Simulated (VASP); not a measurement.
## VASP 6.6.1, PBE single-point calculation, ZrO2 (rutile)

INCAR

```
LWAVE = .FALSE.
ISMEAR = -1
NELM = 120
NSW = 0
ISIF = 2
ENCUT = 520
LCHARG = .FALSE.
PREC = Accurate
GGA = PE
SIGMA = 0.02
EDIFF = 1E-7
LASPH = .TRUE.
NBANDS = 33
IBRION = -1
LREAL = .FALSE.
```

KPOINTS

```
KPOINTS created by Atomic Simulation Environment
0
Gamma
6 6 8
0 0 0
```

KPOINTS_OPT

```
special points
6
Reciprocal
0.0000000000 0.0000000000 0.0000000000 1
0.0000000000 0.5000000000 0.0000000000 1
0.5000000000 0.5000000000 0.0000000000 1
0.0000000000 0.0000000000 0.5000000000 1
0.0000000000 0.5000000000 0.5000000000 1
0.5000000000 0.5000000000 0.5000000000 1
```

POSCAR

```
Zr O
 1.0000000000000000
     4.8677747553934081    0.0000000000000000    0.0000000000000000
     0.0000000000000000    4.8677747553934081    0.0000000000000000
     0.0000000000000000    0.0000000000000000    3.2571946828560003
 Zr  O
   2   4
Cartesian
  0.0000000000000000  0.0000000000000000  0.0000000000000000
  2.4338873776967040  2.4338873776967040  1.6285973414280002
  1.4884055425240261  1.4884055425240261  0.0000000000000000
  0.9454818351726780  3.9222929202207304  1.6285973414280002
  3.9222929202207304  0.9454818351726780  1.6285973414280002
  3.3793692128693822  3.3793692128693822  0.0000000000000000
```

VASP ran with the recommended PBE PAW datasets (48 valence electrons in the cell).

Command

```
mpirun -np 1 vasp_std
```

From OUTCAR

```
k-points           NKPTS =     50   k-points in BZ     NKDIM =     50   number of bands    NBANDS=     33

   NELECT =      48.0000    total number of electrons

   dimension x,y,z NGX =    36 NGY =   36 NGZ =   24
   dimension x,y,z NGXF=    72 NGYF=   72 NGZF=   48

  energy-cutoff  :      520.00
  volume of cell :       77.18
      direct lattice vectors                 reciprocal lattice vectors
     4.867774755  0.000000000  0.000000000     0.205432677  0.000000000  0.000000000
     0.000000000  4.867774755  0.000000000     0.000000000  0.205432677  0.000000000
     0.000000000  0.000000000  3.257194683     0.000000000  0.000000000  0.307012659

 k-points in reciprocal lattice and weights: KPOINTS created by Atomic Simulation Env
   0.00000000  0.00000000  0.00000000       0.003
   0.16666667  0.00000000  0.00000000       0.014
   0.33333333  0.00000000  0.00000000       0.014
   0.50000000  0.00000000  0.00000000       0.007
   0.16666667  0.16666667  0.00000000       0.014
   0.33333333  0.16666667  0.00000000       0.028
   0.50000000  0.16666667  0.00000000       0.014
   0.33333333  0.33333333  0.00000000       0.014
   ...

 E-fermi :   5.2585

 k-point     1 :       0.0000    0.0000    0.0000
  band No.  band energies     occupation
      1     -42.8312      2.00000
      2     -42.7982      2.00000
      3     -21.2549      2.00000
      4     -21.2549      2.00000
      5     -20.8173      2.00000
      6     -20.8173      2.00000
      7     -20.6922      2.00000
      8     -20.6126      2.00000
      9     -12.3458      2.00000
     10     -11.8989      2.00000
     11     -10.5769      2.00000
     12     -10.5769      2.00000
     13      -0.0927      2.00000
     14      -0.0401      2.00000
     15       0.6559      2.00000
     16       1.3046      2.00000
     17       1.3046      2.00000
     18       3.1630      2.00000
     19       3.1630      2.00000
     20       3.3416      2.00000
     21       4.0619      2.00000
     22       4.2824      2.00000
     23       4.2824      2.00000
     24       4.8140      2.00000
     25       8.4340      0.00000
     26       8.6029      0.00000
     27       9.2204      0.00000
     28       9.4994      0.00000
     29       9.4994      0.00000
     30      11.3032      0.00000
     31      11.7450      0.00000
     32      12.0008      0.00000
     33      14.6288      0.00000

 k-point     2 :       0.1667    0.0000    0.0000
  band No.  band energies     occupation
      1     -42.8289      2.00000
      2     -42.8004      2.00000
      3     -21.2315      2.00000
      4     -21.2289      2.00000
      5     -20.8500      2.00000
      6     -20.8468      2.00000
      7     -20.6868      2.00000
      8     -20.6179      2.00000
      9     -12.2437      2.00000
     10     -11.8338      2.00000
     11     -10.6864      2.00000
     12     -10.6625      2.00000
     13       0.0844      2.00000
     14       0.1458      2.00000
     15       0.8161      2.00000
     16       1.3229      2.00000
     17       1.3300      2.00000
     18       2.9517      2.00000
     19       3.0689      2.00000
     20       3.3195      2.00000
     21       3.9157      2.00000
     22       3.9419      2.00000
     23       4.1016      2.00000
     24       4.7216      2.00000
     25       8.5708      0.00000
     26       8.7696      0.00000
     27       9.3858      0.00000
     28       9.6304      0.00000
     29       9.6475      0.00000
     30      11.5434      0.00000
     31      11.6343      0.00000
     32      12.2176      0.00000
     33      14.4855      0.00000

 k-point     3 :       0.3333    0.0000    0.0000
  band No.  band energies     occupation
      1     -42.8229      2.00000
      2     -42.8064      2.00000
      3     -21.1667      2.00000
      4     -21.1590      2.00000
      5     -20.9325      2.00000
      6     -20.9240      2.00000
      7     -20.6722      2.00000
      8     -20.6324      2.00000
      9     -11.9725      2.00000
     10     -11.6778      2.00000
     11     -10.9518      2.00000
     12     -10.8788      2.00000
     13       0.5418      2.00000
     14       0.6018      2.00000
     15       1.2964      2.00000
     16       1.3655      2.00000
     17       1.3790      2.00000
     18       2.4743      2.00000
     19       2.6297      2.00000
     20       3.0554      2.00000
     21       3.3113      2.00000
     22       3.6713      2.00000
     23       3.9885      2.00000
     24       4.4721      2.00000
     25       8.8361      0.00000
     26       9.0100      0.00000
     27       9.8386      0.00000
     28       9.9164      0.00000
     29       9.9474      0.00000
     30      11.0414      0.00000
     31      12.4352      0.00000
     32      12.8482      0.00000
     33      14.2093      0.00000

 k-point     4 :       0.5000    0.0000    0.0000
  band No.  band energies     occupation
      1     -42.8146      2.00000
      2     -42.8146      2.00000
      3     -21.0988      2.00000
      4     -21.0988      2.00000
      5     -20.9986      2.00000
      6     -20.9986      2.00000
      7     -20.6523      2.00000
      8     -20.6523      2.00000
      9     -11.6707      2.00000
     10     -11.6707      2.00000
     11     -11.0832      2.00000
     12     -11.0832      2.00000
     13       0.9100      2.00000
     14       0.9100      2.00000
     15       1.3963      2.00000
     16       1.3963      2.00000
     17       2.0748      2.00000
     18       2.0748      2.00000
     19       2.2031      2.00000
     20       2.2031      2.00000
     21       3.4227      2.00000
     22       3.4227      2.00000
     23       4.1742      2.00000
     24       4.1742      2.00000
     25       9.0312      0.00000
     26       9.0312      0.00000
     27      10.0881      0.00000
     28      10.0881      0.00000
     29      10.4321      0.00000
     30      10.4321      0.00000
     31      13.2938      0.00000
     32      13.2938      0.00000
     33      14.0816      0.00000

 k-point     5 :       0.1667    0.1667    0.0000
  band No.  band energies     occupation
      1     -42.8270      2.00000
      2     -42.8023      2.00000
      3     -21.2626      2.00000
      4     -21.1564      2.00000
      5     -20.9331      2.00000
      6     -20.8131      2.00000
      7     -20.6822      2.00000
      8     -20.6225      2.00000
      9     -12.2010      2.00000
     10     -11.7421      2.00000
     11     -10.9043      2.00000
     12     -10.5912      2.00000
     13      -0.0634      2.00000
     14       0.5847      2.00000
     15       0.9673      2.00000
     16       1.2857      2.00000
     17       1.3830      2.00000
     18       2.5770      2.00000
     19       3.1431      2.00000
     20       3.3061      2.00000
     21       3.5972      2.00000
     22       3.8913      2.00000
     23       4.1382      2.00000
     24       4.6323      2.00000
     25       8.5208      0.00000
     26       8.9540      0.00000
     27       9.5110      0.00000
     28       9.5318      0.00000
     29       9.9267      0.00000
     30      11.3988      0.00000
     31      11.5881      0.00000
     32      12.7607      0.00000
     33      14.2039      0.00000

 k-point     6 :       0.3333    0.1667    0.0000
  band No.  band energies     occupation
      1     -42.8217      2.00000
      2     -42.8075      2.00000
      3     -21.2430      2.00000
      4     -21.0996      2.00000
      5     -20.9977      2.00000
      6     -20.8406      2.00000
      7     -20.6695      2.00000
      8     -20.6350      2.00000
      9     -12.0506      2.00000
     10     -11.6247      2.00000
     11     -11.0912      2.00000
     12     -10.6967      2.00000
     13       0.1186      2.00000
     14       0.9376      2.00000
     15       1.2969      2.00000
     16       1.3965      2.00000
     17       1.4210      2.00000
     18       2.1993      2.00000
     19       2.8021      2.00000
     20       3.3442      2.00000
     21       3.3561      2.00000
     22       3.7287      2.00000
     23       3.8856      2.00000
     24       4.3728      2.00000
     25       8.6711      0.00000
     26       9.0594      0.00000
     27       9.6569      0.00000
     28       9.9301      0.00000
     29      10.0900      0.00000
     30      10.9937      0.00000
     31      12.1109      0.00000
     32      13.5478      0.00000
     33      14.0947      0.00000

 ...

  Total        1.6596982      1.6596982      1.6365336      0.0000000      0.0000000      0.0000000
  in kB       34.4536333     34.4536333     33.9727614      0.0000000      0.0000000      0.0000000
  external PRESSURE =      34.2933427 kB  Pullay stress =       0.0000000 kB

 POSITION                                       TOTAL-FORCE (eV/Angst)
 -----------------------------------------------------------------------------------
      0.00000      0.00000      0.00000         0.000000     -0.000000      0.000000
      2.43389      2.43389      1.62860         0.000000     -0.000000      0.000000
      1.48841      1.48841      0.00000        -0.020857     -0.020857     -0.000000
      0.94548      3.92229      1.62860         0.020857     -0.020857     -0.000000
      3.92229      0.94548      1.62860        -0.020857      0.020857      0.000000
      3.37937      3.37937      0.00000         0.020857      0.020857      0.000000
 -----------------------------------------------------------------------------------
    total drift:                                0.000000      0.000000      0.000000

  FREE ENERGIE OF THE ION-ELECTRON SYSTEM (eV)
  ---------------------------------------------------
  free  energy   TOTEN  =       -57.2782847620 eV

  energy  without entropy=      -57.2782847620  energy(sigma->0) =      -57.27828476
```

```
gap between bands v and c : 3.61 eV
least direct gap          : 3.62 eV
pressure                  : 3.4 GPa
largest force             : 0.03 eV/Å
```

Band v is the last that the valence electrons fill when counted band by band, and c is the next.

The run took about 77 s on one core of a shared host (Intel Xeon Platinum 8488C) and held 0.29 GiB at most.
